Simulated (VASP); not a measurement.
# NaScSeS (a cell with a defect) in VASP: further runs

Runs on NaScSeS (a cell with a defect). Level: PBEsol. Tasks: single point, molecular dynamics.

All numbers are computed with VASP 6.6.1; they aren't measurements. Logs are shortened: lines on timing, memory, paths and dates and some standing lists are left out, and cuts for length are marked.

**1. The crystal as given**

The cell holds a defect, 4 atoms: a = 3.894 Å, b = 3.891 Å, c = 6.991 Å, α = 104.23°, β = 104.37°, γ = 59.71°.

The cell was built by a generator and needn't be a form met in nature.

**2. Single point, PBEsol, collinear spin, zero start**

Contents of INCAR:

```
SYSTEM = NaScSeS
PREC = Accurate
ENCUT = 520
EDIFF = 1E-6
ISMEAR = -1
SIGMA = 0.1
LREAL = .False.
LASPH = .True.
NELM = 150
ALGO = Normal
ISIF = 2
LWAVE = .False.
LCHARG = .False.
ISPIN = 2
MAGMOM = 0 0 0 0
LORBIT = 11
LMAXMIX = 4
GGA = PS
NBANDS = 27
```

Contents of KPOINTS:

```
regular mesh
0
Gamma
  4 4 2
  0 0 0
```

Contents of POSCAR:

```
NaScSeS
1.0
    1.9390340000      3.3758770000      0.0621140000
   -1.9358400000      3.3740330000      0.0667500000
   -0.0092280000     -2.1189280000      6.6620060000
Na Sc S Se
1 1 1 1
Direct
    0.0472947470      0.9314412381      0.9931638656
    0.5241802724      0.4229914869      0.4810934401
    0.2176281034      0.2758520616      0.6969914351
    0.7748875425      0.7496189820      0.2777287454
```

Potentials or basis: VASP PAW PBE potentials, release 64 (Na_pv, Sc_sv, S, Se).

Started as:

```console
cat potpaw_PBE.64/Na_pv/POTCAR potpaw_PBE.64/Sc_sv/POTCAR potpaw_PBE.64/S/POTCAR potpaw_PBE.64/Se/POTCAR > POTCAR
mpirun -np 1 vasp_std > vasp.out
```

OUTCAR:

```text
SYSTEM = NaScSeS
   PREC = Accurate
   ENCUT = 520
   EDIFF = 1E-6
   ISMEAR = -1
   LREAL = .False.
   LASPH = .True.
   NELM = 150
   ISIF = 2
   ISPIN = 2
   LORBIT = 11
   GGA = PS

 ion  position               nearest neighbor table
   1  0.047  0.931  0.993-   3 2.76
   2  0.524  0.423  0.481-   3 2.46   4 2.47   3 2.60   4 2.69   4 2.72   3 3.02
   3  0.218  0.276  0.697-   2 2.46   2 2.60   1 2.76   2 3.02
   4  0.775  0.750  0.278-   2 2.47   2 2.69   2 2.72

  LATTYP: Found a triclinic cell.
 ALAT       =     3.8936174082
 B/A-ratio  =     0.9951869446
 C/A-ratio  =     1.7954691955
 COS(alpha) =     0.0026043899
 COS(beta)  =     0.2482507742
 COS(gamma) =     0.4983963259

  Lattice vectors:

 A1 = (   1.9390340000,   3.3758770000,   0.0621140000)
 A2 = (   3.8748740000,   0.0018440000,  -0.0046360000)
 A3 = (   0.0092280000,   2.1189280000,  -6.6620060000)

Analysis of symmetry for initial positions (statically):
=====================================================================
 Subroutine PRICEL returns:
 Original cell was already a primitive cell.

 Routine SETGRP: Setting up the symmetry group for a
 triclinic supercell.

 Subroutine GETGRP returns: Found  1 space group operations
 (whereof  1 operations were pure point group operations)
 out of a pool of  2 trial point group operations.

The static configuration has the point symmetry C_1 .

Analysis of symmetry for dynamics (positions and initial velocities):
=====================================================================
 Subroutine PRICEL returns:
 Original cell was already a primitive cell.

 Routine SETGRP: Setting up the symmetry group for a
 triclinic supercell.

 Subroutine GETGRP returns: Found  1 space group operations
 (whereof  1 operations were pure point group operations)
 out of a pool of  2 trial point group operations.

The dynamic configuration has the point symmetry C_1 .

Analysis of structural, dynamic, and magnetic symmetry:
=====================================================================
 Subroutine PRICEL returns:
 Original cell was already a primitive cell.

 Routine SETGRP: Setting up the symmetry group for a
 triclinic supercell.

 Subroutine GETGRP returns: Found  1 space group operations
 (whereof  1 operations were pure point group operations)
 out of a pool of  2 trial point group operations.

The overall configuration has the point symmetry C_1 .

 Subroutine INISYM returns: Found  1 space group operations
[... 124 lines left out ...]
   IVDW    =     0    specifies the selected vdW correction
   LEPSILON=     F    determine dielectric tensor
   LRPA    =     F    only Hartree local field effects (RPA)
 spin polarized calculation
  energy-cutoff  :      520.00
  volume of cell :       87.65
 maximum number of plane-waves:      2372
 NGX is ok and might be reduce to    30
   NGX = 15   NGY = 15   NGZ = 25

 number of electron      29.9999996 magnetization       0.0000000

 number of electron      29.9999996 magnetization      -0.0000000

 Free energy of the ion-electron system (eV)
  ---------------------------------------------------
  ext. energy  EPLUGINS =         0.00000000
  ---------------------------------------------------
  free energy    TOTEN  =       -22.54994039 eV

  energy without entropy =      -22.54991024  energy(sigma->0) =      -22.54992531

 E-fermi :   3.3710     XC(G=0):  -9.3375

 val. band max:        2.4524091280   @ k =   0.0000   0.0000   0.0000
 cond. band min:       4.3243045387   @ k =   0.5000   0.5000  -0.0000
 fundamental gap:      1.8718954107
 Fermi energy:         3.3709803263

 spin component 1

 k-point     1 :       0.0000    0.0000    0.0000
  band No.  band energies     occupation
      1     -46.2532      1.00000
      2     -25.0135      1.00000
      3     -24.9688      1.00000
      4     -24.9240      1.00000
      5     -20.2138      1.00000
      6     -20.2079      1.00000
[... 589 lines left out ...]
     26      12.3056      0.00000
     27      12.7619      0.00000
 Fermi energy:         3.3709803263

 spin component 2

 k-point     1 :       0.0000    0.0000    0.0000
  band No.  band energies     occupation
      1     -46.2532      1.00000
      2     -25.0135      1.00000
      3     -24.9688      1.00000
      4     -24.9240      1.00000
      5     -20.2138      1.00000
      6     -20.2079      1.00000
[... 589 lines left out ...]
     26      12.3056      0.00000
     27      12.7619      0.00000

------------------------ aborting loop because EDIFF is reached ----------------------------------------

  FORCE on cell =-STRESS in cart. coord.  units (eV):
  Direction    XX          YY          ZZ          XY          YZ          ZX
  --------------------------------------------------------------------------------------
  -------------------------------------------------------------------------------------
  Total        0.6418802     -0.1637334      1.2297284     -0.7167391     -0.5784889     -0.5028285
  in kB       11.7329051     -2.9928762     22.4781613    -13.1012483    -10.5741783     -9.1911841
  external PRESSURE =      10.4060634 kB  Pullay stress =       0.0000000 kB

 VOLUME and BASIS-vectors are now :
 -----------------------------------------------------------------------------
  energy-cutoff  :      520.00
  volume of cell :       87.65
      direct lattice vectors                 reciprocal lattice vectors
     1.939034000  3.375877000  0.062114000     0.258059307  0.147127801  0.047153153
    -1.935840000  3.374033000  0.066750000    -0.258087388  0.147384130  0.046519731
    -0.009228000 -2.118928000  6.662006000     0.000179861 -0.002848479  0.149199196

 POSITION                                       TOTAL-FORCE (eV/Angst)
 -----------------------------------------------------------------------------------
     -1.72058      1.19793      6.68158        -0.239358      0.179427     -0.377966
      0.19312      2.17735      3.26584        -0.724627      0.783596      1.300659
     -0.11845      0.18855      4.67529         0.374484     -0.636141      0.100489
      0.04883      4.55668      1.94840         0.589501     -0.326882     -1.023181
 -----------------------------------------------------------------------------------
    total drift:                                0.000019      0.000108      0.000424

  FREE ENERGIE OF THE ION-ELECTRON SYSTEM (eV)
  ---------------------------------------------------
  free  energy   TOTEN  =       -22.5499403921 eV

  energy  without entropy=      -22.5499102354  energy(sigma->0) =      -22.54992531

 total charge

# of ion       s       p       d       tot
------------------------------------------
    1        0.051   5.984   0.000   6.035
    2        2.201   6.175   1.036   9.412
    3        1.319   2.422   0.000   3.741
    4        1.440   2.519   0.015   3.974
--------------------------------------------------
tot          5.011  17.101   1.050  23.162

 magnetization (x)

# of ion       s       p       d       tot
------------------------------------------
    1        0.000  -0.000   0.000  -0.000
    2        0.000  -0.000  -0.000  -0.000
    3        0.000  -0.000   0.000  -0.000
    4        0.000   0.000   0.000   0.000
--------------------------------------------------
tot          0.000  -0.000  -0.000   0.000
```

stdout:

```text
POSCAR found type information on POSCAR NaScS Se
 POSCAR found :  4 types and       4 ions
 scaLAPACK will be used
 -----------------------------------------------------------------------------
|                                                                             |
|                                                                             |
|     You enforced a specific xc type in the INCAR file but a different       |
|     I HOPE YOU KNOW WHAT YOU ARE DOING!                                     |
|                                                                             |
 -----------------------------------------------------------------------------

 LDA part: xc-table for (Slater+PW92), standard interpolation
 POSCAR, INCAR and KPOINTS ok, starting setup
 FFT: planning ... GRIDC
 FFT: planning ... GRID_SOFT
 FFT: planning ... GRID
 WAVECAR not read
 entering main loop
```

Wall time 1.8 min (1 thread of Intel Xeon Platinum 8259CL at 2.50GHz (Skylake/Cascade Lake), shared host); peak memory 0.29 GiB.

What came out:

```
Free energy                                           : -22.5499 eV
Pressure                                              : 1.0 GPa
Largest force                                         : 1.683 eV/Å
Band gap on the k mesh                                : 1.87 eV, indirect (least direct gap 2.55 eV)
Net moment                                            : 0.00 μB per cell
Valence electrons inside the program's atomic spheres : Na 6.04; Sc 9.41; S 3.74; Se 3.97
```

Forces on the atoms (eV/Å):
```
Na  -0.239  0.179 -0.378
Sc  -0.725  0.784  1.301
S    0.374 -0.636  0.100
Se   0.590 -0.327 -1.023
```

Stress tensor (GPa, compression positive):
```
 1.17 -1.31 -0.92
-1.31 -0.30 -1.06
-0.92 -1.06  2.25
```

Caveat: the k mesh is coarse (spacing up to 0.47 Å⁻¹), so the values aren't converged; the PAW data sets were made with another functional, which shifts forces and pressure a little.

**3. Molecular dynamics, PBEsol, collinear spin, zero start**

Contents of INCAR:

```
SYSTEM = NaScSeS
ALGO = Fast
ANDERSEN_PROB = 0.0
EDIFF = 1E-5
ENCUT = 520
GGA = PS
IBRION = 0
ISIF = 2
ISMEAR = -1
ISPIN = 2
ISYM = 0
LASPH = .TRUE.
LCHARG = .FALSE.
LMAXMIX = 4
LORBIT = 11
LREAL = .FALSE.
LWAVE = .FALSE.
MAGMOM = 0 0 0 0
MDALGO = 1
NELM = 150
NELMIN = 4
NSW = 30
POTIM = 0.5
PREC = Accurate
RANDOM_SEED = 946657 0 0
SIGMA = 0.1
TEBEG = 100.0
TEEND = 100.0
```

Contents of KPOINTS:

```
k-points
0
G
  4 4 2
  0 0 0
```

Contents of POSCAR:

```
NaScSeS
1.0
    1.9390340000      3.3758770000      0.0621140000
   -1.9358400000      3.3740330000      0.0667500000
   -0.0092280000     -2.1189280000      6.6620060000
Na Sc S Se
1 1 1 1
Direct
    0.0544830000      0.9310000000      0.9928840000
    0.5237760000      0.4141950000      0.4801740000
    0.2068540000      0.2788770000      0.6961210000
    0.7773990000      0.7535270000      0.2786870000
```

Potentials or basis: VASP PAW PBE potentials, release 64 (Na_pv, Sc_sv, S, Se).

Started as:

```console
cat potpaw_PBE.64/Na_pv/POTCAR potpaw_PBE.64/Sc_sv/POTCAR potpaw_PBE.64/S/POTCAR potpaw_PBE.64/Se/POTCAR > POTCAR
mpirun -np 1 vasp_std > vasp.out
```

Wall time 13 min (1 thread of Intel Xeon Platinum 8259CL at 2.50GHz (Skylake/Cascade Lake), shared host); peak memory 0.37 GiB.

Results (log left out):

```
Valence electrons inside the program's atomic spheres : Na 6.04; Sc 9.42; S 3.75; Se 3.97
```

Step by step:
```
step  potential energy change (eV)  largest force (eV/Å)  pressure (GPa)  volume (Å³)  temperature (K)
   1                        0.0000                2.0161            1.61        87.65               97
   2                        0.0020                2.0244            1.64        87.65               92
   3                        0.0037                2.0264            1.65        87.65               87
   4                        0.0051                2.0255            1.67        87.65               84
   5                        0.0061                2.0287            1.68        87.65               81
   6                        0.0068                2.0243            1.71        87.65               80
   7                        0.0071                2.0223            1.70        87.65               79
   8                        0.0071                2.0144            1.73        87.65               79
   9                        0.0067                2.0095            1.71        87.65               80
  10                        0.0060                2.0001            1.73        87.65               82
  11                        0.0049                1.9914            1.73        87.65               84
  12                        0.0035                1.9783            1.73        87.65               88
  13                        0.0018                1.9657            1.72        87.65               92
  14                       -0.0002                1.9500            1.72        87.65               98
  15                       -0.0026                1.9346            1.71        87.65              104
  16                       -0.0053                1.9163            1.70        87.65              111
  17                       -0.0082                1.8976            1.69        87.65              118
  18                       -0.0115                1.8770            1.67        87.65              127
  19                       -0.0150                1.8553            1.65        87.65              136
  20                       -0.0189                1.8319            1.63        87.65              146
  21                       -0.0229                1.8077            1.61        87.65              156
  22                       -0.0273                1.7821            1.59        87.65              167
  23                       -0.0318                1.7558            1.56        87.65              179
  24                       -0.0366                1.7283            1.54        87.65              191
  25                       -0.0416                1.7002            1.51        87.65              204
  26                       -0.0468                1.6715            1.48        87.65              218
  27                       -0.0522                1.6406            1.44        87.65              232
  28                       -0.0578                1.6100            1.41        87.65              246
  29                       -0.0635                1.5777            1.37        87.65              261
  30                       -0.0694                1.5460            1.33        87.65              276
```

Caveat: the k mesh is coarse (spacing up to 0.47 Å⁻¹), so the values aren't converged; the PAW data sets were made with another functional, which shifts forces and pressure a little.
